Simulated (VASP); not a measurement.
Computed with vdW-DF2, VASP's PBE PAW potentials (set 64) (plane waves; VASP).

VASP input:

File POSCAR:
```
PtTe2
1
    2.1191062335    -3.6703992360     0.0000000000
    2.1191062335     3.6703992360     0.0000000000
    0.0000000000     0.0000000000     5.9124583353
Te Pt
2 1
Direct
  0.3333330000   0.6666670000   0.2452295763
  0.6666670000   0.3333330000   0.7547704237
  0.0000000000   0.0000000000   0.0000000000
```

### INCAR
```
# general
SYSTEM   = PtTe2
PREC     = Accurate
ENCUT    = 520   # plane-wave cut-off (eV)
LREAL    = .FALSE.   # projection in real space or not
LASPH    = .TRUE.   # aspherical one-centre terms

# electronic loop
EDIFF    = 1E-7
NELM     = 100   # most electronic steps
ALGO     = Normal
LMAXMIX  = 6   # l cut-off of mixed one-centre charges

# smearing
ISMEAR   = 1
SIGMA    = 0.1   # width (eV)

# functional
GGA      = ML
LUSE_VDW = .TRUE.
AGGAC    = 0.0
ZAB_VDW  = -1.8867

# ions
IBRION   = 2   # conjugate gradients
NSW      = 30   # most ionic steps
ISIF     = 4
EDIFFG   = -0.01

# output
LWAVE    = .FALSE.
LCHARG   = .FALSE.
```

### KPOINTS
```
Automatic mesh
0
Gamma
9 9 5
0 0 0
```

POTCAR, in this order: Te Pt (PBE.64 set). Program: vasp_std.

What VASP printed:

OUTCAR:
```
 ion  position               nearest neighbor table
   1  0.333  0.667  0.245-   3 2.84   3 2.84   3 2.84
   2  0.667  0.333  0.755-   3 2.84   3 2.84   3 2.84
   3  0.000  0.000  0.000-   1 2.84   2 2.84   2 2.84   1 2.84   2 2.84   1 2.84
  LATTYP: Found a hexagonal cell.
 ALAT       =     4.2382120972
 C/A-ratio  =     1.3950359727
 Subroutine PRICEL returns:
 Original cell was already a primitive cell.
 Subroutine GETGRP returns: Found 12 space group operations
The static configuration has the point symmetry D_3d.
The dynamic configuration has the point symmetry D_3d.
 Subroutine INISYM returns: Found 12 space group operations
 Subroutine IBZKPT returns following result:
 Found     50 irreducible k-points:

 Following reciprocal coordinates:
            Coordinates               Weight
  0.000000  0.000000  0.000000      1.000000
  0.111111 -0.000000  0.000000      6.000000
  0.222222  0.000000  0.000000      6.000000
  0.333333  0.000000  0.000000      6.000000
  0.444444  0.000000  0.000000      6.000000
  0.111111  0.111111  0.000000      6.000000
  0.222222  0.111111  0.000000     12.000000
  0.333333  0.111111  0.000000     12.000000
  0.444444  0.111111  0.000000      6.000000
  0.222222  0.222222  0.000000      6.000000
  0.333333  0.222222  0.000000     12.000000
  0.333333  0.333333  0.000000      2.000000
  0.000000  0.000000  0.200000      2.000000
  0.111111 -0.000000  0.200000      6.000000
 -0.000000  0.111111  0.200000      6.000000
  0.222222  0.000000  0.200000      6.000000
  0.000000  0.222222  0.200000      6.000000
  0.333333  0.000000  0.200000      6.000000
  0.000000  0.333333  0.200000      6.000000
  0.444444  0.000000  0.200000      6.000000
  0.000000  0.444444  0.200000      6.000000
  0.111111  0.111111  0.200000     12.000000
...
```

OSZICAR:
```
       N       E                     dE             d eps       ncg     rms          rms(c)
DAV:   1     0.116033266995E+03    0.11603E+03   -0.90600E+03  1500   0.122E+03
DAV:   2    -0.999912648019E+00   -0.11703E+03   -0.11407E+03  1964   0.206E+02
DAV:   3    -0.589887578152E+01   -0.48990E+01   -0.48586E+01  1857   0.458E+01
DAV:   4    -0.597239775869E+01   -0.73522E-01   -0.73514E-01  2150   0.585E+00
DAV:   5    -0.597312455887E+01   -0.72680E-03   -0.72680E-03  1913   0.492E-01    0.878E+00
DAV:   6    -0.580055686982E+01    0.17257E+00   -0.37383E+00  1514   0.175E+01    0.631E+00
DAV:   7    -0.557375828658E+01    0.22680E+00   -0.78972E-01  1514   0.914E+00    0.286E+00
DAV:   8    -0.557306136382E+01    0.69692E-03   -0.10387E-01  1703   0.220E+00    0.971E-01
DAV:   9    -0.556820082647E+01    0.48605E-02   -0.20956E-02  1731   0.145E+00    0.465E-01
DAV:  10    -0.556889816039E+01   -0.69733E-03   -0.25181E-03  1766   0.391E-01    0.802E-02
DAV:  11    -0.556882174015E+01    0.76420E-04   -0.41624E-04  1626   0.200E-01    0.455E-02
DAV:  12    -0.556881868581E+01    0.30543E-05   -0.42898E-05  1738   0.501E-02    0.402E-02
DAV:  13    -0.556881748317E+01    0.12026E-05   -0.64528E-06  1661   0.217E-02    0.852E-03
DAV:  14    -0.556881692207E+01    0.56110E-06   -0.84257E-07  1836   0.864E-03    0.277E-03
DAV:  15    -0.556881690373E+01    0.18335E-07   -0.98980E-08   869   0.262E-03
   1 F= -.55688169E+01 E0= -.55683331E+01  d E =-.556882E+01
       N       E                     dE             d eps       ncg     rms          rms(c)
DAV:   1    -0.557382924142E+01   -0.50123E-02   -0.22935E-01  1521   0.309E+00    0.362E-01
DAV:   2    -0.557311306396E+01    0.71618E-03   -0.72075E-03  1640   0.609E-01    0.150E-01
DAV:   3    -0.557285162964E+01    0.26143E-03   -0.61501E-04  1752   0.223E-01    0.799E-02
DAV:   4    -0.557277421062E+01    0.77419E-04   -0.31267E-04  1703   0.138E-01    0.614E-02
DAV:   5    -0.557276329833E+01    0.10912E-04   -0.70726E-05  1759   0.789E-02    0.111E-02
DAV:   6    -0.557276494494E+01   -0.16466E-05   -0.64275E-06  1794   0.205E-02    0.591E-03
DAV:   7    -0.557276501626E+01   -0.71320E-07   -0.27359E-07  1854   0.411E-03
   2 F= -.55727650E+01 E0= -.55722364E+01  d E =-.394811E-02
       N       E                     dE             d eps       ncg     rms          rms(c)
DAV:   1    -0.558245235355E+01   -0.96874E-02   -0.97600E-01  1521   0.637E+00    0.770E-01
DAV:   2    -0.557935641585E+01    0.30959E-02   -0.30887E-02  1633   0.127E+00    0.316E-01
DAV:   3    -0.557822676211E+01    0.11297E-02   -0.26108E-03  1780   0.461E-01    0.167E-01
DAV:   4    -0.557787777339E+01    0.34899E-03   -0.13582E-03  1682   0.284E-01    0.132E-01
DAV:   5    -0.557782318167E+01    0.54592E-04   -0.30945E-04  1780   0.165E-01    0.235E-02
DAV:   6    -0.557782914581E+01   -0.59641E-05   -0.27888E-05  1787   0.427E-02    0.125E-02
DAV:   7    -0.557782955876E+01   -0.41294E-06   -0.12117E-06  1927   0.866E-03    0.725E-03
DAV:   8    -0.557782965470E+01   -0.95941E-07   -0.82928E-07  1584   0.875E-03
   3 F= -.55778297E+01 E0= -.55773119E+01  d E =-.901275E-02
       N       E                     dE             d eps       ncg     rms          rms(c)
DAV:   1    -0.559407824176E+01   -0.16249E-01   -0.39058E+00  1500   0.127E+01    0.161E+00
DAV:   2    -0.558152445839E+01    0.12554E-01   -0.12447E-01  1647   0.254E+00    0.658E-01
DAV:   3    -0.557695641101E+01    0.45680E-02   -0.10235E-02  1822   0.903E-01    0.347E-01
DAV:   4    -0.557548272544E+01    0.14737E-02   -0.56100E-03  1647   0.572E-01    0.283E-01
DAV:   5    -0.557520621897E+01    0.27651E-03   -0.13727E-03  1829   0.345E-01    0.495E-02
DAV:   6    -0.557522691380E+01   -0.20695E-04   -0.12021E-04  1773   0.882E-02    0.266E-02
DAV:   7    -0.557522891785E+01   -0.20040E-05   -0.54974E-06  1941   0.188E-02    0.143E-02
DAV:   8    -0.557522943811E+01   -0.52026E-06   -0.31370E-06  1598   0.168E-02    0.136E-03
DAV:   9    -0.557522953922E+01   -0.10112E-06   -0.13619E-07  1373   0.388E-03    0.585E-04
DAV:  10    -0.557522957160E+01   -0.32381E-07   -0.46960E-08   869   0.239E-03
   4 F= -.55752296E+01 E0= -.55748840E+01  d E =-.641267E-02
       N       E                     dE             d eps       ncg     rms          rms(c)
DAV:   1    -0.558755231788E+01   -0.12323E-01   -0.16666E+00  1500   0.826E+00    0.971E-01
DAV:   2    -0.558158269416E+01    0.59696E-02   -0.55628E-02  1619   0.169E+00    0.400E-01
DAV:   3    -0.557953703805E+01    0.20457E-02   -0.50715E-03  1815   0.637E-01    0.214E-01
DAV:   4    -0.557892290853E+01    0.61413E-03   -0.23490E-03  1689   0.372E-01    0.172E-01
DAV:   5    -0.557882030219E+01    0.10261E-03   -0.51823E-04  1794   0.209E-01    0.285E-02
DAV:   6    -0.557882637071E+01   -0.60685E-05   -0.41177E-05  1822   0.507E-02    0.163E-02
DAV:   7    -0.557882760979E+01   -0.12391E-05   -0.23029E-06  1913   0.125E-02    0.879E-03
DAV:   8    -0.557882821821E+01   -0.60842E-06   -0.11479E-06  1640   0.105E-02    0.104E-03
DAV:   9    -0.557882825339E+01   -0.35186E-07   -0.55351E-08  1037   0.248E-03
   5 F= -.55788283E+01 E0= -.55783705E+01  d E =-.100113E-01
       N       E                     dE             d eps       ncg     rms          rms(c)
DAV:   1    -0.558027822019E+01   -0.14500E-02   -0.63476E-02  1549   0.179E+00    0.193E-01
DAV:   2    -0.557941363522E+01    0.86458E-03   -0.26967E-03  1626   0.409E-01    0.128E-01
DAV:   3    -0.557922088289E+01    0.19275E-03   -0.54354E-04  1682   0.219E-01    0.541E-02
DAV:   4    -0.557914740326E+01    0.73480E-04   -0.25660E-04  1654   0.115E-01    0.399E-02
DAV:   5    -0.557914437616E+01    0.30271E-05   -0.21713E-05  1864   0.378E-02    0.782E-03
DAV:   6    -0.557914442293E+01   -0.46770E-07   -0.21338E-06  1871   0.121E-02    0.474E-03
DAV:   7    -0.557914435297E+01    0.69960E-07   -0.54375E-07  1689   0.735E-03
   6 F= -.55791444E+01 E0= -.55787392E+01  d E =-.316100E-03
```

File OUTCAR:
```
------------------------ aborting loop because EDIFF is reached ----------------------------------------
  FORCE on cell =-STRESS in cart. coord.  units (eV):
  Direction    XX          YY          ZZ          XY          YZ          ZX
  --------------------------------------------------------------------------------------
  Total       -0.3470003     -0.3470002     -0.3255422     -0.0000000      0.0000000      0.0000000
  in kB       -6.0447217     -6.0447206     -5.6709233     -0.0000000      0.0000000      0.0000000
  external PRESSURE =      -5.9201219 kB  Pullay stress =       0.0000000 kB
  volume of cell :       91.97
      direct lattice vectors                 reciprocal lattice vectors
     2.096153026 -3.630643202 -0.000000000     0.238532203 -0.137716645 -0.000000000
     2.096153026  3.630643202  0.000000000     0.238532203  0.137716645  0.000000000
     0.000000000 -0.000000000  6.042651847    -0.000000000 -0.000000000  0.165490256
  FREE ENERGIE OF THE ION-ELECTRON SYSTEM (eV)
  ---------------------------------------------------
  free  energy   TOTEN  =        -5.5791443530 eV

  energy  without entropy=       -5.5779289137  energy(sigma->0) =       -5.57873921

 reached required accuracy - stopping structural energy minimisation
```
(Selected blocks of OUTCAR.)

File CONTCAR:
```
PtTe2
   1.00000000000000
     2.0961530257221979   -3.6306432020651074   -0.0000000000000000
     2.0961530257221979    3.6306432020651074    0.0000000000000000
     0.0000000000000000   -0.0000000000000000    6.0426518466293002
  Te              Pt
     2     1
Direct
     0.3333330000000032    0.6666669999999968    0.2392966013664607
     0.6666669999999968    0.3333330000000032    0.7607033986335392
     0.0000000000000000    0.0000000000000000    0.0000000000000000
```

The compound is PtTe2 in the 1T layered structure. This cell is one point of a volume scan, at 1.03 of the reference volume. Symmetry was kept, so distortions that lower it aren't found.
